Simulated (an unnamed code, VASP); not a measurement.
# GeSe2 (1T-GeSe2 monolayer): VASP beside the unnamed code

Wanted: the spread between two codes on one cell, functional and k mesh. Of the first pair: The structure shown is the start of the unnamed-code relaxation below; VASP solves that cell, so the two are compared at the walk's first step.

Program: the unnamed code. Level of theory: plane waves, with VASP 6.6.1 beside it; PBE with D3(BJ). Results are calculated unless marked as measured.

**1. The starting structure**

The cell holds 3 atoms: 2 Se and 1 Ge. Cell: a = 3.289 Å, b = 3.289 Å, c = 36.196 Å, α = 90.0°, β = 90.0°, γ = 120.0°. Vacuum lies along c.

**2. The unnamed code: relaxation, PBE with D3(BJ)**

The unnamed code runs on its default PAW (the set named soft_2) files.

The two programs are compared at the cell with which this relaxation starts, whose forces are those of its first step.

Input file input.yaml:

```yaml
crystal:
  lattice:
    - [3.28874, 0.0, 0.0]
    - [-1.64437, 2.8481323864, 0.0]
    - [0.0, 0.0, 36.1959427854]
  atoms:
    - { symbol: Se, position: [0.6666666667, 0.3333333333, 0.4641404176] }
    - { symbol: Ge, position: [0.0, 0.0, 0.5] }
    - { symbol: Se, position: [0.3333333333, 0.6666666667, 0.5358595824] }
  periodic: [true, true, false]
kpoints:
  mp_grid: { grid: [12, 12, 1] }
hamiltonian:
  xc: pbe
  dispersion: d3bj
scf:
  occupations: { method: fermi_dirac, width: 0.05 }
  convergence: { dr2_threshold: 1.0e-09 }
relax:
  f_tol: 0.004
  max_steps: 90
  cell: {}
output:
  write_potential: true
  write_density: true
  volumetric_format: npy
```

The run is started by

```console
> dft run input.yaml --threads 2 --pin off --max-ram 3072MiB --backend cpu --events-out ev --progress --plain --runs-dir out
```

Numbers of over 12 decimals in the logs are rounded to 6 here.

Log:

```text
Warning: relax.cell: scf.convergence.dr2_threshold = 1e-9 eV is looser than the 1.89086227033e-10 eV advised for a relaxation that steers and ends on the stress (1e-10 eV for each atom of the cell: 3, times the square of relax.cell.stress_2d_tol = 0.05 N/m over 12.6 Å (the atoms' height at the walk's start and 5 Å past either face), 3.970e-2 GPa, over a crystal's default 0.05). What an SCF threshold leaves in a stress goes as its square root, and in the free energy as the threshold itself, and one threshold admits the most on a small cell: [figures from the program's tests cut] Set scf.convergence.dr2_threshold to 1.89086227033e-10 eV or tighter. [rest of the remark cut]
Engine: dft, x86_64-unknown-linux-gnu
Pseudopotentials: kind: paw
Pseudopotential: Se, paw, valence charge 16, recommended cutoff 420 eV (normal), Se.paw
Pseudopotential: Ge, paw, valence charge 14, recommended cutoff 420 eV (normal), Ge.paw
Functional definition: PBE
  parameter kappa = 0.804
  parameter beta = 0.066725
  exchange = pbe_x(kappa = kappa, mu = beta*pi^2/3)
  correlation = pbe_c(beta = beta)
Crystal: 3 atoms, lattice volume = 339.039 Å³
Basis set: ecut = 420 eV, 6757 PW (Γ), exchange–correlation on 48×48×486 points (8 copies of the dense FFT grid, shifted against one another)
Bands: 28, of which v1, the nominal top of the filled ones, is band 23 counted from 1 (22 counted from 0)
Symmetry: 12 space group operations
Space group: P-3m1 (ITA 164), of the structure as read, at distance tolerance 7.0e-5 Å
k-points: 19 of 144
Non-local potential: Se, projectors of the file, l = 0: 2, l = 1: 2, l = 2: 3, l = 3: 1
Non-local potential: Ge, projectors of the file, l = 0: 2, l = 1: 2, l = 2: 3, l = 3: 1
PAW form: soft (Blöchl's): semilocal exchange-correlation on the pseudo side does not see the compensation charge
PAW one-centre angular grid: Se, 590 points (default); XC on 64 Gauss nodes
PAW one-centre angular grid: Ge, 590 points (default); XC on 64 Gauss nodes
Initial density: superposition of atomic densities (neutral atoms: chi_scale 0, normalization atom), corrected by the library's trained network
Initial wavefunctions: pseudopotential atomic-orbital guess
Functional: x = pbe(κ = 0.804, μ = 0.219515), c = pbe(β = 0.066725)
SCF iter   1: F=—  HF=-15232.172254 eV  |F-HF|=—  |Δ(HF+E_count)|=         —  Δρ=1.28e-3  dr2=1.61e-2  ethr=1.77e-3  ⟨swp⟩=14.8  Hψ=3929  notcnv=0
preconditioner: auto → LDOS  [insulator: Δε(μ)=0.226 eV  Ē_g=11.761 eV  σ=0.050 eV  W_gap=0.54  n_scr=22 (ndim 8)  ℏωp=8.1 eV  f_vac=0.820  D(μ)=0.61/eV (n_scr^D=6)  ε∞_Penn≈1.5  β→1.0]
SCF iter   2: F=—  HF=-15232.180315 eV  |F-HF|=—  |Δ(HF+E_count)|=   8.06e-3  Δρ=1.30e-3  dr2=2.72e-2  ethr=3.50e-5  ⟨swp⟩=4.7  Hψ=1653  notcnv=0  defer=14
SCF iter   3: F=—  HF=-15232.173555 eV  |F-HF|=—  |Δ(HF+E_count)|=   6.76e-3  Δρ=2.57e-4  dr2=5.36e-4  ethr=3.50e-5  ⟨swp⟩=4.2  Hψ=1166  notcnv=0  defer=14
SCF iter   4: F=—  HF=-15232.173420 eV  |F-HF|=—  |Δ(HF+E_count)|=   1.35e-4  Δρ=3.32e-5  dr2=5.05e-6  ethr=1.17e-6  ⟨swp⟩=3.9  Hψ=1218  notcnv=0  defer=14
SCF iter   5: F=—  HF=-15232.173405 eV  |F-HF|=—  |Δ(HF+E_count)|=   1.51e-5  Δρ=1.15e-5  dr2=4.12e-7  ethr=1.10e-8  ⟨swp⟩=3.5  Hψ=1230  notcnv=0  defer=14
SCF iter   6: F=—  HF=-15232.173431 eV  |F-HF|=—  |Δ(HF+E_count)|=   2.63e-5  Δρ=3.33e-6  dr2=3.21e-8  ethr=8.96e-10  ⟨swp⟩=3.4  Hψ=1212  notcnv=0  defer=13
SCF iter   7: F=—  HF=-15232.173431 eV  |F-HF|=—  |Δ(HF+E_count)|=   3.98e-8  Δρ=9.54e-7  dr2=2.55e-9  ethr=6.97e-11  ⟨swp⟩=3.7  Hψ=1279  notcnv=0  defer=13
SCF iter   8: F=-15232.173431 eV  HF=-15232.173431 eV  |F-HF|=2.07e-9  |Δ(HF+E_count)|=   9.73e-9  Δρ=3.01e-7  dr2=2.17e-10  ethr=2.17e-12  ⟨swp⟩=12.1  Hψ=3973  notcnv=0
SCF 1 converged in 8 iterations: F = -15232.173431 eV  dr2 = 2.17e-10
  greatest PAW one-centre occupation: 1.000 electrons in one spin orbital (limit 2), on the Se atom at site 2 (counted from 0), in its partial waves of l = 2
relax step   1: F+E_penalty+E_count = -15232.17343086 eV  Δ(F+E_penalty+E_count) = +0.000e0 eV  max|allowed force component| = 5.568e0 eV/Å  Δτ_max = 0.0000 Å  P = +24.330 N/m  Ω = 339.039 Å³  fix = [c, alpha, beta]  reactions: c +0.000 N/m  (8 SCF iters, accepted)
[...]
relax step   9: F+E_penalty+E_count = -15234.27608482 eV  Δ(F+E_penalty+E_count) = -4.462e-5 eV  max|allowed force component| = 2.456e-4 eV/Å  Δτ_max = 0.0010 Å  P = +0.010 N/m  Ω = 403.407 Å³  energy of the carried Pulay correction = -1.442e-5 eV  fix = [c, alpha, beta]  reactions: c +0.000 N/m  (5 SCF iters, accepted)
[...]
relax step  10: F+E_penalty+E_count = -15234.27610052 eV  Δ(F+E_penalty+E_count) = -1.570e-5 eV  max|allowed force component| = 2.359e-4 eV/Å  Δτ_max = 0.0000 Å  P = +0.010 N/m  Ω = 403.407 Å³  fix = [c, alpha, beta]  reactions: c +0.000 N/m  stress off target by 9.96e-3 N/m on what of the cell is left free  SCF on the basis re-selected at this cell (its energy is not comparable with the rows above)  (4 SCF iters)
basis re-selected at this cell: Δ(F+E_penalty+E_count) = -1.570e-5 eV, ΔP = -0.000 N/m vs the last step (what re-selecting the basis moved, of the pressure what is left beyond the Pulay correction that the steps carried, after the strain that the cell walked since its last selection, with what the two solves' SCF thresholds leave and, on support functions, any second-order correction that the steps lacked; it is no m [...]
WARN: The input density's exchange-correlation potential varies sharply where the density is thin. Do not read a vacuum level from v_tot or v_xc, or from such a field of the output density. On a cell that repeats whose density bears no net charge and no dipole along the vacuum's axis use v_es (v_loc + v_h of the components); under efield.dipole_correction with no amplitude use v_es + v_field, which holds any external [...]
SCF converged after 4 iterations
Free energy (F): -15234.276101 eV
Harris-Foulkes:  -15234.276100 eV  (|F-HF|=1.77e-7)
Internal energy: -15234.266657 eV  (E = F + TS)
E sigma→0 (E₀):  -15234.271379 eV
Entropy (-TS):   -0.009443 eV (-3.148 meV/atom)
Fermi energy:    -5.511675 eV
--- Per-component energies (eV) ---
  E_band       = -1536.639921
  E_kinetic    = 347.849057
  E_local      = -135699.586284  (includes V_loc(G=0)·N_el)
  E_nonlocal   = -771.591447
  E_hartree    = 67362.085771
  E_xc         = -283.245097
  E_vxc        = -260.045637  (∫ρ·V_xc dr)
  E_paw        = -5843.947372  (= ΣΔE_a)
  E_vpaw       = 122.564630  (= ΣTr[D̂ρ^β])
  E_aug_tail   = -0.000872  (compensation charges beyond the density's cutoff)
  E_ewald      = 59654.932751
  E_disp       = -0.763163  (pairwise vdW)
  E_smearing   = -0.009443  (= −TS)
  E_closure    = 0.000000  (closes the sum)
  Σ components = -15234.276101   (vs F -15234.276101, Δ=0.00e0)
--- Forces (eV/Å), atoms counted from 1 ---
  atom   1  Se    -0.00000000    -0.00000000    -0.00023594
  atom   2  Ge     0.00000000     0.00000000     0.00000000
  atom   3  Se     0.00000000     0.00000000     0.00023594
  max |Σ_I F_I| component: 4.63e-18 eV/Å
--- 2D stress c σ (N/m, compression-positive) ---
        0.009963      -0.000000       0.000000
       -0.000000       0.009963      -0.000000
        0.000000      -0.000000       0.000000
  P = ½ c Tr σ = 0.0100 N/m
--- Band table (eV; the first three rows and the last of 19) ---
  k-point 0: bands = [... 19 lower, -6.1021, -6.1021, -5.6584, -5.6584, -4.2890, -2.2830, -1.4135, -1.4135, ... 1 higher]
  k-point 1: bands = [... 19 lower, -6.9870, -6.4331, -6.1240, -5.5433, -3.7683, -1.8992, -1.4204, -1.2366, ... 1 higher]
  k-point 2: bands = [... 19 lower, -7.2341, -6.9781, -6.9294, -5.5485, -3.6383, -1.8288, -0.8155, -0.5173, ... 1 higher]
  k-point 18: bands = [... 19 lower, -10.0017, -9.6853, -6.8317, -6.8317, -4.4357, -0.5081, -0.5081, 0.5592, ... 1 higher]
  the weakly bound empty levels are not read free of the cell's end (no_gap_told)
--- Relaxed structure (8 steps of the walk, 8 accepted, 2 SCFs on fresh bases) ---
  F+E_penalty+E_count = -15234.27610052 eV   max|allowed force component| = 2.359e-4 eV/Å   (the final SCF, on the basis selected at the relaxed cell)
  cell:  # Å, volume = 403.4073 Å³
    - [3.587374, 0, 0]
    - [-1.793687, 3.106757, 0]
    - [0, 0, 36.1959427854]
  atoms:
    - { symbol: Se, position: [0.666667, 0.333333, 0.458006] }
    - { symbol: Ge, position: [0, 0, 0.5] }
    - { symbol: Se, position: [0.333333, 0.666667, 0.541994] }
```

It took 38 s on 2 threads of AMD EPYC 7R43 (Zen 3), shared host; peak memory 0.74 GiB.

**3. VASP: single point, PBE with D3(BJ), start cell, pair 1**

The same cell, functional, mesh and smearing now go to VASP, with its own data sets.

Lines of VASP's logs that name or quote its potential files are left out.

Input file INCAR:

```
SYSTEM = GeSe2
PREC = Accurate
ENCUT = 410
EDIFF = 1E-06
NELM = 120
ISMEAR = -1
SIGMA = 0.05
LREAL = .FALSE.
ALGO = Normal
GGA = PE
IVDW = 12
NBANDS = 19
LORBIT = 11
LWAVE = .FALSE.
LCHARG = .FALSE.
ISIF = 2
LDIPOL = .TRUE.
IDIPOL = 3
DIPOL = 0.5 0.5 0.5
LVHAR = .TRUE.
LASPH = .TRUE.
GGA_COMPAT = .FALSE.
NELMDL = -8
```

Input file POSCAR:

```
GeSe2
1.0
    3.2887400000      0.0000000000      0.0000000000
   -1.6443700000      2.8481320000      0.0000000000
    0.0000000000      0.0000000000     36.1959430000
Se Ge
2 1
Direct
    0.6666666081      0.3333332163      0.4641404149
    0.3333333919      0.6666667837      0.5358595851
    0.0000000000      0.0000000000      0.4999999862
```

Input file KPOINTS:

```
Automatic mesh
0
Gamma
12 12 1
0 0 0
```

Potentials, in the order of the species: Se and Ge_d (PBE family, release 64).

The run is started by

```console
> mpirun -np 1 vasp_std
```

Log:

```text
[banner, memory and clock lines left out]
running    1 mpi-ranks, on    1 nodes
 distrk:  each k-point on    1 cores,    1 groups
 distr:  one band on    1 cores,    1 groups

 POSCAR found type information on POSCAR SeGe
 POSCAR found :  2 types and       3 ions
 LDA part: xc-table for (Slater+PW92), standard interpolation
 POSCAR, INCAR and KPOINTS ok, starting setup
 FFT: planning ... GRIDC
 FFT: planning ... GRID_SOFT
 FFT: planning ... GRID
 WAVECAR not read
 entering main loop
       N       E                     dE             d eps       ncg     rms          rms(c)
DAV:   1     0.191054001189E+03    0.19105E+03   -0.10171E+04   842   0.105E+03
DAV:   2     0.143647357945E+02   -0.17669E+03   -0.16677E+03   940   0.228E+02
DAV:   3    -0.910449366297E+01   -0.23469E+02   -0.23375E+02  1012   0.105E+02
DAV:   4    -0.981920760559E+01   -0.71471E+00   -0.71087E+00  1076   0.231E+01
DAV:   5    -0.983722789106E+01   -0.18020E-01   -0.18019E-01  1074   0.303E+00
DAV:   6    -0.983747678965E+01   -0.24890E-03   -0.24889E-03  1098   0.329E-01
DAV:   7    -0.983748959741E+01   -0.12808E-04   -0.12808E-04  1133   0.659E-02
DAV:   8    -0.983748988374E+01   -0.28633E-06   -0.28626E-06   995   0.972E-03    0.817E+00
DAV:   9    -0.963213356200E+01    0.20536E+00   -0.22281E-01  1062   0.499E+00    0.505E+00
DAV:  10    -0.956918242118E+01    0.62951E-01   -0.29031E-01   913   0.293E+00    0.543E-01
DAV:  11    -0.956392474301E+01    0.52577E-02   -0.33731E-02   956   0.203E+00    0.237E-01
DAV:  12    -0.956384767541E+01    0.77068E-04   -0.13332E-03  1035   0.438E-01    0.103E-01
DAV:  13    -0.956378653205E+01    0.61143E-04   -0.19619E-04  1154   0.220E-01    0.552E-02
DAV:  14    -0.956374436350E+01    0.42169E-04   -0.92838E-05  1002   0.674E-02    0.181E-02
DAV:  15    -0.956376207226E+01   -0.17709E-04   -0.72592E-06   979   0.252E-02    0.133E-02
DAV:  16    -0.956386129512E+01   -0.99223E-04   -0.55404E-05   820   0.232E-02    0.683E-03
DAV:  17    -0.956393566620E+01   -0.74371E-04   -0.48364E-06   766   0.944E-03    0.566E-03
DAV:  18    -0.956401363574E+01   -0.77970E-04   -0.34912E-06   805   0.125E-02    0.198E-03
DAV:  19    -0.956402826574E+01   -0.14630E-04   -0.16608E-07   883   0.402E-03    0.159E-03
DAV:  20    -0.956406137862E+01   -0.33113E-04   -0.79237E-07   727   0.572E-03    0.127E-03
DAV:  21    -0.956406565357E+01   -0.42750E-05   -0.13273E-07   866   0.197E-03    0.949E-04
DAV:  22    -0.956407163029E+01   -0.59767E-05   -0.15149E-07   725   0.236E-03    0.321E-04
DAV:  23    -0.956407255084E+01   -0.92055E-06   -0.10630E-08   835   0.690E-04
   1 F= -.10516019E+02 E0= -.10513440E+02  d E =-.515769E-02
```

(Part 1 of 2 ends here.)

[Lines on the potential files, build, host, timing and source positions are cut from VASP's logs without a mark.]

[Logs are printed without paths, hosts, clocks, repeated set-up lines and the standing remarks that a program may print on its own settings, such as how far it seeks lower states.]

[Hosts, paths, dates, database ids (printed as entryN), source tags and the programs' standing remarks are cut or masked in the printed files.]

[VASP runs that did not converge can be left out without a line of their own.]
